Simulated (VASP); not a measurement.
# In3GaN4 (an interface model) in VASP: single point with HSE06

Aim: the single point of In3GaN4 (an interface model) with HSE06.

Program: VASP 6.6.1. These are calculated values, not measurements. Logs are shortened: lines on timing, memory, paths and dates and some standing lists are left out, and cuts for length are marked.

### 1 The cell of the first run

The cell holds layers of an interface, 8 atoms: a = 3.526 Å, b = 3.526 Å, c = 9.417 Å, α = 90.00°, β = 90.00°, γ = 90.00°.

### 2 Single point, HSE06

Input file POSCAR:

```
In3GaN4
1.0
    2.4933920000      2.4933920000      0.0000000000
   -2.4933920000      2.4933920000      0.0000000000
    0.0000000000      0.0000000000      9.4168450000
Ga In N
1 3 4
Direct
    0.0000000000      0.0000000000      0.9832030000
    0.0000000000      0.0000000000      0.4832030000
    0.5000000000      0.5000000000      0.2185470000
    0.5000000000      0.5000000000      0.7478570000
    0.5000000000      0.0000000000      0.0859320000
    0.5000000000      0.0000000000      0.6155400000
    0.0000000000      0.5000000000      0.3508670000
    0.0000000000      0.5000000000      0.8804740000
```

Input file INCAR.step1:

```
  PREC = Accurate
  ENCUT = 520
  EDIFF = 1E-5
  ISMEAR = -1
  SIGMA = 0.05
  LREAL = F
  LASPH = T
  NELM = 120
  ALGO = Normal
  ISIF = 2
  LWAVE = T
  GGA = PE
  NBANDS = 46
  GGA_COMPAT = F
```

Input file INCAR.step2:

```
  PREC = Accurate
  ENCUT = 520
  EDIFF = 1E-6
  ISMEAR = -1
  SIGMA = 0.05
  LREAL = F
  LASPH = T
  NELM = 120
  ALGO = Normal
  ISIF = 2
  LWAVE = F
  LCHARG = T
  GGA = PE
  LHFCALC = T
  HFSCREEN = 0.2079
  PRECFOCK = Normal
  LELF = T
  LVHAR = T
  ISTART = 1
  NBANDS = 46
  GGA_COMPAT = F
```

Input file KPOINTS:

```
regular mesh
0
Gamma
  4 4 1
```

Potentials or basis: VASP PAW PBE potentials, release 64 (Ga_d, In_d, N).

Launch:

```console
$ cat potpaw_PBE.64/Ga_d/POTCAR potpaw_PBE.64/In_d/POTCAR potpaw_PBE.64/N/POTCAR > POTCAR
$ cp INCAR.step1 INCAR
$ mpirun -np 1 vasp_std > vasp.out
$ cp INCAR.step2 INCAR
$ mpirun -np 1 vasp_std > vasp.out
```

OUTCAR:

```text
PREC = Accurate
   ENCUT = 520
   EDIFF = 1E-6
   ISMEAR = -1
   LREAL = F
   LASPH = T
   NELM = 120
   ISIF = 2
   GGA = PE
   LHFCALC = T
   HFSCREEN = 0.2079
   PRECFOCK = Normal
   ISTART = 1

 ion  position               nearest neighbor table
   1  0.000  0.000  0.983-   5 2.01   5 2.01   8 2.01   8 2.01   3 3.34   3 3.34   3 3.34   3 3.34
                             4 3.34   4 3.34   4 3.34   4 3.34
   2  0.000  0.000  0.483-   7 2.16   7 2.16   6 2.16   6 2.16   4 3.53   4 3.53   4 3.53   4 3.53
                             3 3.53   3 3.53   3 3.53   3 3.53
   3  0.500  0.500  0.219-   7 2.16   7 2.16   5 2.16   5 2.16   1 3.34   1 3.34   1 3.34   1 3.34
                             2 3.53   2 3.53   2 3.53   2 3.53
   4  0.500  0.500  0.748-   6 2.16   6 2.16   8 2.16   8 2.16   1 3.34   1 3.34   1 3.34   1 3.34
                             2 3.53   2 3.53   2 3.53   2 3.53
   5  0.500  0.000  0.086-   1 2.01   1 2.01   3 2.16   3 2.16
   6  0.500  0.000  0.616-   4 2.16   4 2.16   2 2.16   2 2.16
   7  0.000  0.500  0.351-   3 2.16   3 2.16   2 2.16   2 2.16
   8  0.000  0.500  0.880-   1 2.01   1 2.01   4 2.16   4 2.16

  LATTYP: Found a simple tetragonal cell.
 ALAT       =     3.5261887827
 C/A-ratio  =     2.6705447667

  Lattice vectors:

 A1 = (   2.4933920000,   2.4933920000,   0.0000000000)
 A2 = (  -2.4933920000,   2.4933920000,   0.0000000000)
 A3 = (   0.0000000000,   0.0000000000,   9.4168450000)

Analysis of symmetry for initial positions (statically):
=====================================================================
 Subroutine PRICEL returns:
 Original cell was already a primitive cell.

 Routine SETGRP: Setting up the symmetry group for a
 simple tetragonal supercell.

 Subroutine GETGRP returns: Found  8 space group operations
 (whereof  4 operations were pure point group operations)
 out of a pool of 16 trial point group operations.

The static configuration has the point symmetry C_2v.
 The point group associated with its full space group is D_2d.

Analysis of symmetry for dynamics (positions and initial velocities):
=====================================================================
 Subroutine PRICEL returns:
[... 110 lines left out ...]
   ISYM   =      3    0-nonsym 1-usesym 2-fastsym
   POTIM  = 0.5000    time-step for ionic-motion
   TEBEG  =    0.0;   TEEND  =   0.0 temperature during run
   PSTRESS=    0.0 pullay stress
   NELECT =      72.0000    total number of electrons
   NUPDOWN=      -1.0000    fix difference up-down
   EMIN   =  10.00;   EMAX   =-10.00  energy-range for DOS
   EFERMI =   0.00;   METHOD = LEGACY
   ISMEAR =    -1;   SIGMA  =   0.05  broadening in eV -4-tet -1-fermi 0-gaus
   EFERMI_NEDOS =   21; number of points for ismear=-14 and -15
   IALGO  =     38    algorithm
   IMIX   =      1    mixing-type and parameters
     AMIX     =   0.40;   BMIX     =  1.00
     AMIX_MAG =   1.60;   BMIX_MAG =  1.00
  volume/ion in A,a.u.               =      14.64        98.77
  Fermi-wavevector in a.u.,A,eV,Ry     =   1.392131  2.630746 26.368487  1.938029
  Thomas-Fermi vector in A             =   2.515903
   LORBIT       =      0    0 simple, 1 ext, 2 COOP (PROOUT), +10 PAW based schemes
   GGA     = PE    functional components
   LHFCALC =     T    Hartree Fock is set to
   PRECFOCK=normal    Normal, Fast or Accurate (Low or Medium for compatibility)
   ENCUT4O =  -1.0   cutoff for four orbital integrals eV
   NKREDX  =     1    reduce k-point grid by
   NKREDY  =     1    reduce k-point grid by
   NKREDZ  =     1    reduce k-point grid by
   AEXX    =    0.2500 exact exchange contribution
   HFSCREEN=    0.2079 screening length (either q_TF or 0.3 A-1)
   HFSCREENC=   0.2079 screening length for correlation (either q_TF or 0.3 A-1)
   ENCUTFOCK=  -1.0 apply spherical cutoff to Coloumb kernel
   IVDW    =     0    specifies the selected vdW correction
   LEPSILON=     F    determine dielectric tensor
   LRPA    =     F    only Hartree local field effects (RPA)
 non-spin polarized calculation
  energy-cutoff  :      520.00
  volume of cell :      117.09
 maximum number of plane-waves:      3179
 NGX is ok and might be reduce to    28
  NGX = 20; NGY = 20; NGZ = 54

 number of electron      72.0000031 magnetization

 Free energy of the ion-electron system (eV)
  ---------------------------------------------------
  ext. energy  EPLUGINS =         0.00000000
  ---------------------------------------------------
  free energy    TOTEN  =       -53.41764691 eV

  energy without entropy =      -53.41762034  energy(sigma->0) =      -53.41763362

 E-fermi :   5.9151     XC(G=0):  -8.9420

 val. band max:        5.4369808269   @ k =   0.0000   0.0000   0.0000
 cond. band min:       6.3381016739   @ k =   0.0000   0.0000   0.0000
 fundamental gap:      0.9011208470
 Fermi energy:         5.9151294435

 k-point     1 :       0.0000    0.0000    0.0000
  band No.  band energies     occupation
      1     -11.1846      2.00000
      2     -11.1005      2.00000
      3     -10.7937      2.00000
      4     -10.6671      2.00000
      5     -10.4338      2.00000
      6     -10.4338      2.00000
[... 283 lines left out ...]
     45      15.3794      0.00000
     46      15.9205      0.00000

------------------------ aborting loop because EDIFF is reached ----------------------------------------

  FORCE on cell =-STRESS in cart. coord.  units (eV):
  Direction    XX          YY          ZZ          XY          YZ          ZX
  --------------------------------------------------------------------------------------
  -------------------------------------------------------------------------------------
  Total       -3.1754557     -3.1754557     -0.3229273     -0.0000000      0.0000000      0.0000000
  in kB      -43.4510323    -43.4510323     -4.4187442     -0.0000000      0.0000000      0.0000000
  external PRESSURE =     -30.4402696 kB  Pullay stress =       0.0000000 kB

 VOLUME and BASIS-vectors are now :
 -----------------------------------------------------------------------------
  energy-cutoff  :      520.00
  volume of cell :      117.09
      direct lattice vectors                 reciprocal lattice vectors
     2.493392000  2.493392000  0.000000000     0.200530041  0.200530041  0.000000000
    -2.493392000  2.493392000  0.000000000    -0.200530041  0.200530041  0.000000000
     0.000000000  0.000000000  9.416845000     0.000000000  0.000000000  0.106192679

 POSITION                                       TOTAL-FORCE (eV/Angst)
 -----------------------------------------------------------------------------------
      0.00000      0.00000      9.25867        -0.000000     -0.000000      0.000000
      0.00000      0.00000      4.55025         0.000000     -0.000000      0.000000
      0.00000      2.49339      2.05802         0.000000      0.000000     -0.038966
      0.00000      2.49339      7.04245         0.000000      0.000000      0.038966
      1.24670      1.24670      0.80921        -0.000000      0.000000      0.035322
      1.24670      1.24670      5.79644         0.000000      0.000000     -0.001974
     -1.24670      1.24670      3.30406         0.000000      0.000000      0.001974
     -1.24670      1.24670      8.29129         0.000000      0.000000     -0.035322
 -----------------------------------------------------------------------------------
    total drift:                                0.000001      0.000001     -0.001326

  FREE ENERGIE OF THE ION-ELECTRON SYSTEM (eV)
  ---------------------------------------------------
  free  energy   TOTEN  =       -53.4176469118 eV

  energy  without entropy=      -53.4176203356  energy(sigma->0) =      -53.41763362
```

OUTCAR.step1:

```text
PREC = Accurate
   ENCUT = 520
   EDIFF = 1E-5
   ISMEAR = -1
   LREAL = F
   LASPH = T
[... 523 lines left out ...]
      1.24670      1.24670      0.80921        -0.000000      0.000000     -0.047886
      1.24670      1.24670      5.79644        -0.000000      0.000000      0.002340
     -1.24670      1.24670      3.30406        -0.000000      0.000000     -0.002340
     -1.24670      1.24670      8.29129        -0.000000      0.000000      0.047886
 -----------------------------------------------------------------------------------
    total drift:                               -0.000000      0.000000     -0.000842

  FREE ENERGIE OF THE ION-ELECTRON SYSTEM (eV)
  ---------------------------------------------------
  free  energy   TOTEN  =       -43.7539174433 eV

  energy  without entropy=      -43.7399315440  energy(sigma->0) =      -43.74692449
```

OSZICAR.step1:

```text
N       E                     dE             d eps       ncg     rms          rms(c)
DAV:   1     0.851916643973E+03    0.85192E+03   -0.33858E+04   572   0.237E+03
DAV:   2     0.115392210681E+03   -0.73652E+03   -0.70544E+03   568   0.621E+02
DAV:   3    -0.389657695738E+02   -0.15436E+03   -0.14921E+03   622   0.241E+02
DAV:   4    -0.522648630930E+02   -0.13299E+02   -0.13171E+02   728   0.715E+01
DAV:   5    -0.526153172177E+02   -0.35045E+00   -0.34994E+00   714   0.129E+01    0.196E+01
DAV:   6    -0.435431655290E+02    0.90722E+01   -0.31340E+01   938   0.571E+01    0.132E+01
DAV:   7    -0.438304484985E+02   -0.28728E+00   -0.46648E+00   600   0.127E+01    0.457E+00
DAV:   8    -0.437740320292E+02    0.56416E-01   -0.40859E-01   890   0.492E+00    0.243E+00
DAV:   9    -0.437568078662E+02    0.17224E-01   -0.86451E-02   898   0.392E+00    0.628E-01
DAV:  10    -0.437532828508E+02    0.35250E-02   -0.14346E-02   898   0.122E+00    0.301E-01
DAV:  11    -0.437536229598E+02   -0.34011E-03   -0.45853E-03   874   0.499E-01    0.185E-01
DAV:  12    -0.437540345954E+02   -0.41164E-03   -0.11578E-03   968   0.286E-01    0.769E-02
DAV:  13    -0.437539125020E+02    0.12209E-03   -0.41693E-04   850   0.282E-01    0.331E-02
DAV:  14    -0.437539184850E+02   -0.59830E-05   -0.10273E-04   712   0.613E-02    0.188E-02
DAV:  15    -0.437539174433E+02    0.10417E-05   -0.13398E-05   402   0.546E-02
   1 F= -.43753917E+02 E0= -.43746924E+02  d E =-.139859E-01
```

Wall time 63 min (1 thread of Intel Xeon 8259CL, shared host); peak memory 0.4 GiB.

What came out:

```yaml
Free_energy: -53.4176 eV
Pressure: -3.0 GPa
Largest_force: 0.039 eV/Å
Band_gap_on_the_k_mesh: 0.90 eV
```

Forces in eV/Å, atoms in the order of the input:
```
Ga   0.000  0.000  0.000
In   0.000  0.000  0.000
In   0.000  0.000 -0.039
In   0.000  0.000  0.039
N    0.000  0.000  0.035
N    0.000  0.000 -0.002
N    0.000  0.000  0.002
N    0.000  0.000 -0.035
```

Stress tensor (GPa, compression positive):
```
-4.35  0.00  0.00
 0.00 -4.35  0.00
 0.00  0.00 -0.44
```

Levels at points of the mesh, in eV from the valence-band top:
| k point | band 32 | band 33 | band 34 | band 35 | band 36 | band 37 | band 38 | band 39 | band 40 | band 41 |
| --- | --- | --- | --- | --- | --- | --- | --- | --- | --- | --- |
| (0.00, 0.00, 0.00) | -1.26 | -1.26 | 0.00 | 0.00 | 0.00 | 0.90 | 3.79 | 4.46 | 4.70 | 6.48 |
| (0.50, 0.00, 0.00) | -0.99 | -0.88 | -0.86 | -0.79 | -0.68 | 4.17 | 4.61 | 5.85 | 6.05 | 7.33 |
| (0.50, 0.50, 0.00) | -3.18 | -2.47 | -2.37 | -2.37 | -2.11 | 4.08 | 4.08 | 6.96 | 6.96 | 7.55 |

Caveat: the k points lie up to 0.67 Å⁻¹ apart; the PAW data sets were made with another functional, which shifts forces and pressure a little; spin-orbit coupling is left out, which moves the levels of the heavy elements.
